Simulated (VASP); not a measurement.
Method: PBE GGA, VASP's PBE PAW potentials (set 64) (plane waves; VASP 6.6.1).

The input files of a VASP run:

### KPOINTS
```
K-points
0
G
 6 6 1
0 0 0
```

INCAR:
```
# general
SYSTEM   =  Cs(110) slab
PREC     =  Normal
ENCUT    =  400
LREAL    =  .FALSE.   # projection in real space or not
LASPH    =  .TRUE.

# electronic loop
EDIFF    =  1E-5   # SCF stop (eV)
NELM     =  100
NELMIN   =  4
ALGO     =  Normal   # blocked Davidson
LMAXMIX  =  4

# smearing
ISMEAR   =  1   # Methfessel-Paxton
SIGMA    =  0.1   # width (eV)

# functional
GGA      =  PE

# ions
IBRION   =  2
NSW      =  50   # most ionic steps
ISIF     =  2   # forces and stress, cell fixed
EDIFFG   =  -0.03

# output
LWAVE    =  .TRUE.
LCHARG   =  .FALSE.

# other
LDIPOL   =  .TRUE.
IDIPOL   =  3
DIPOL    =  0.5 0.5 0.5
```

**POSCAR**
```
Cs(110) slab
1
    5.3256885187     0.0000000000    -0.0000000000
   -1.7752291702     5.0211071082    -0.0000000000
    0.0000000000    -0.0000000000    32.5155318952
Cs
4
Direct
  0.7500000000   0.2500000000   0.2994000000
  0.2500000000   0.7500000000   0.4331330000
  0.7500000000   0.2500000000   0.5668670000
  0.2500000000   0.7500000000   0.7006000000
```

POTCAR, in this order: Cs_sv (PBE.64 set). Program: vasp_std.

What VASP printed:

OUTCAR:
```
 ion  position               nearest neighbor table
   1  0.750  0.250  0.299-
   2  0.250  0.750  0.433-
   3  0.750  0.250  0.567-
   4  0.250  0.750  0.701-
  LATTYP: Found a base centered orthorhombic cell.
 ALAT       =     6.1495754469
 B/A-ratio  =     1.4142134900
 C/A-ratio  =     5.2874433651
 Subroutine PRICEL returns:
 Original cell was already a primitive cell.
 Subroutine GETGRP returns: Found  8 space group operations
The static configuration has the point symmetry C_2h.
 The point group associated with its full space group is D_2h.
The dynamic configuration has the point symmetry C_2h.
 Subroutine INISYM returns: Found  8 space group operations
 Subroutine IBZKPT returns following result:
 Found     13 irreducible k-points:

 Following reciprocal coordinates:
            Coordinates               Weight
  0.000000  0.000000  0.000000      1.000000
  0.166667  0.000000  0.000000      4.000000
  0.333333  0.000000  0.000000      4.000000
  0.500000  0.000000  0.000000      2.000000
  0.166667  0.166667  0.000000      2.000000
  0.333333  0.166667  0.000000      4.000000
  0.500000  0.166667  0.000000      4.000000
 -0.333333  0.166667  0.000000      4.000000
 -0.166667  0.166667  0.000000      2.000000
  0.333333  0.333333  0.000000      2.000000
  0.500000  0.333333  0.000000      4.000000
 -0.333333  0.333333  0.000000      2.000000
  0.500000  0.500000  0.000000      1.000000
   k-points           NKPTS =     13   k-points in BZ     NKDIM =     13   number of bands    NBANDS=     22
   number of dos      NEDOS =    301   number of ions     NIONS =      4
   total plane-waves  NPLWV = 125440
   dimension x,y,z NGX =    28 NGY =   28 NGZ =  160
   dimension x,y,z NGXF=    56 NGYF=   56 NGZF=  320
   ions per type =               4
   PREC   = normal    normal or accurate (medium, high low for compatibility)
   ISTART =      0    job   : 0-new  1-cont  2-samecut
   ICHARG =      2    charge: 1-file 2-atom 10-const
   ISPIN  =      1    spin polarized calculation?
   LNONCOLLINEAR =      F non collinear calculations
   LSORBIT =      F    spin-orbit coupling
   INIWAV =      1    electr: 0-lowe 1-rand  2-diag
   ENCUT  =  400.0 eV  29.40 Ry    5.42 a.u.   8.68  8.68 53.02*2*pi/ulx,y,z
   NELM   =    100;   NELMIN=  4; NELMDL= -5     # of ELM steps
   EDIFF  = 0.1E-04   stopping-criterion for ELM
   LREAL  =      F    real-space projection
   NLSPLINE    = F    spline interpolate recip. space projectors
   LMAXMIX     =    4 max onsite mixed and CHGCAR
   VOSKOWN=      0    Vosko Wilk Nusair interpolation
   EDIFFG = -.3E-01   stopping-criterion for IOM
   NSW    =     50    number of steps for IOM
   NBLOCK =      1;   KBLOCK =     50    inner block; outer block
   IBRION =      2    ionic relax: 0-MD 1-quasi-New 2-CG
   NFREE  =      1    steps in history (QN), initial steepest desc. (CG)
   ISIF   =      2    stress and relaxation
   ISYM   =      2    0-nonsym 1-usesym 2-fastsym
   TEIN   =    0.0    initial temperature
   TEBEG  =    0.0;   TEEND  =   0.0 temperature during run
   SMASS  =  -3.00    Nose mass-parameter (am)
   PSTRESS=    0.0 pullay stress
   NELECT =      36.0000    total number of electrons
   EFERMI =   0.00;   METHOD = LEGACY
   ISMEAR =     1;   SIGMA  =   0.10  broadening in eV -4-tet -1-fermi 0-gaus
   IALGO  =     38    algorithm
   LDIAG  =      T    sub-space diagonalisation (order eigenvalues)
   IMIX   =      4    mixing-type and parameters
     AMIX     =   0.40;   BMIX     =  1.00
     AMIX_MAG =   1.60;   BMIX_MAG =  1.00
     AMIN     =   0.10
   GGA     = PE    functional components
...
```

File OSZICAR:
```
       N       E                     dE             d eps       ncg     rms          rms(c)
DAV:   1     0.289517156281E+03    0.28952E+03   -0.98737E+03   660   0.886E+02
DAV:   2     0.537609568906E+02   -0.23576E+03   -0.23296E+03   900   0.184E+02
DAV:   3    -0.932269487618E+00   -0.54693E+02   -0.54472E+02   704   0.887E+01
DAV:   4    -0.326007451725E+01   -0.23278E+01   -0.23240E+01   704   0.230E+01
DAV:   5    -0.328482402693E+01   -0.24750E-01   -0.24727E-01   716   0.246E+00    0.516E-01
DAV:   6    -0.318540516854E+01    0.99419E-01   -0.11180E+00   722   0.236E+00    0.348E-01
DAV:   7    -0.317548152974E+01    0.99236E-02   -0.86028E-02   644   0.796E-01    0.245E-01
DAV:   8    -0.316888732025E+01    0.65942E-02   -0.35290E-02   704   0.507E-01    0.102E-01
DAV:   9    -0.316802511510E+01    0.86221E-03   -0.69716E-03   704   0.223E-01    0.591E-02
DAV:  10    -0.316870549956E+01   -0.68038E-03   -0.10561E-03   668   0.110E-01    0.287E-02
DAV:  11    -0.316912305670E+01   -0.41756E-03   -0.43939E-04   698   0.544E-02    0.219E-02
DAV:  12    -0.316958298024E+01   -0.45992E-03   -0.35492E-04   668   0.564E-02    0.915E-03
DAV:  13    -0.316962505985E+01   -0.42080E-04   -0.12541E-04   502   0.247E-02    0.670E-03
DAV:  14    -0.316970385921E+01   -0.78799E-04   -0.58458E-05   454   0.207E-02    0.310E-03
DAV:  15    -0.316971716873E+01   -0.13310E-04   -0.48891E-06   502   0.737E-03    0.239E-03
DAV:  16    -0.316974547001E+01   -0.28301E-04   -0.10512E-05   436   0.767E-03    0.978E-04
DAV:  17    -0.316974838924E+01   -0.29192E-05   -0.18046E-06   448   0.324E-03
   1 F= -.31697484E+01 E0= -.31688292E+01  d E =-.316975E+01
```

**OUTCAR**
```
------------------------ aborting loop because EDIFF is reached ----------------------------------------
  FORCE on cell =-STRESS in cart. coord.  units (eV):
  Direction    XX          YY          ZZ          XY          YZ          ZX
  --------------------------------------------------------------------------------------
  Total       -0.2110665     -0.1833598      0.1451626      0.0391831      0.0000000      0.0000000
  in kB       -0.3889231     -0.3378692      0.2674849      0.0722011      0.0000000      0.0000000
  external PRESSURE =      -0.1531025 kB  Pullay stress =       0.0000000 kB
  volume of cell :      869.49
      direct lattice vectors                 reciprocal lattice vectors
     5.325688519  0.000000000  0.000000000     0.187769149  0.066386409  0.000000000
    -1.775229170  5.021107108  0.000000000     0.000000000  0.199159265  0.000000000
     0.000000000  0.000000000 32.515531895     0.000000000  0.000000000  0.030754533
 POSITION                                       TOTAL-FORCE (eV/Angst)
 -----------------------------------------------------------------------------------
      3.55046      1.25528      9.73515         0.000000      0.000000     -0.014615
      0.00000      3.76583     14.08355        -0.000000      0.000000      0.000966
      3.55046      1.25528     18.43198         0.000000      0.000000     -0.000966
      0.00000      3.76583     22.78038        -0.000000      0.000000      0.014615
 -----------------------------------------------------------------------------------
    total drift:                               -0.000000      0.000000     -0.000000
  FREE ENERGIE OF THE ION-ELECTRON SYSTEM (eV)
  ---------------------------------------------------
  free  energy   TOTEN  =        -3.1697483892 eV

  energy  without entropy=       -3.1669907819  energy(sigma->0) =       -3.16882919

 reached required accuracy - stopping structural energy minimisation
```
(Selected blocks of OUTCAR.)

**OUTCAR**
```
 val. band max:       -0.7637691650   @ k =   0.1667   0.0000   0.0000

 cond. band min:      -0.7024778583   @ k =  -0.1667   0.1667   0.0000


 Fermi energy:        -0.7240911383

 k-point     1 :       0.0000    0.0000    0.0000
  band No.  band energies     occupation
      1     -24.7464      2.00000
      2     -24.7464      2.00000
      3     -24.5704      2.00000
      4     -24.5672      2.00000
      5     -11.5847      2.00000
      6     -11.5832      2.00000
      7     -11.4998      2.00000
      8     -11.4997      2.00000
      9     -11.4835      2.00000
     10     -11.4835      2.00000
     11     -11.4087      2.00000
     12     -11.3529      2.00000
     13     -11.3445      2.00000
     14     -11.3312      2.00000
     15     -11.3176      2.00000
     16     -11.3176      2.00000
     17      -2.2812      2.00000
     18      -1.9869      2.00000
     19      -1.5055      2.00000
     20      -0.9774      2.00200
     21       0.0397     -0.00000
     22       0.1828     -0.00000

 k-point     2 :       0.1667    0.0000    0.0000
  band No.  band energies     occupation
      1     -24.7456      2.00000
      2     -24.7456      2.00000
      3     -24.5694      2.00000
      4     -24.5667      2.00000
      5     -11.5809      2.00000
      6     -11.5803      2.00000
      7     -11.5187      2.00000
      8     -11.5182      2.00000
      9     -11.4906      2.00000
     10     -11.4906      2.00000
     11     -11.4048      2.00000
     12     -11.3710      2.00000
     13     -11.3480      2.00000
     14     -11.3413      2.00000
     15     -11.3276      2.00000
     16     -11.3241      2.00000
     17      -2.0597      2.00000
     18      -1.7735      2.00000
     19      -1.2975      2.00000
     20      -0.7638      1.61654
     21       0.0893     -0.00000
     22       0.2758     -0.00000

 k-point     3 :       0.3333    0.0000    0.0000
  band No.  band energies     occupation
      1     -24.7441      2.00000
...
```

Unless said otherwise, spin-orbit coupling is left out, though it shifts the bands of the heavy elements here.

The cell is a thin slab with vacuum, built from Cs (bcc): (110) face.
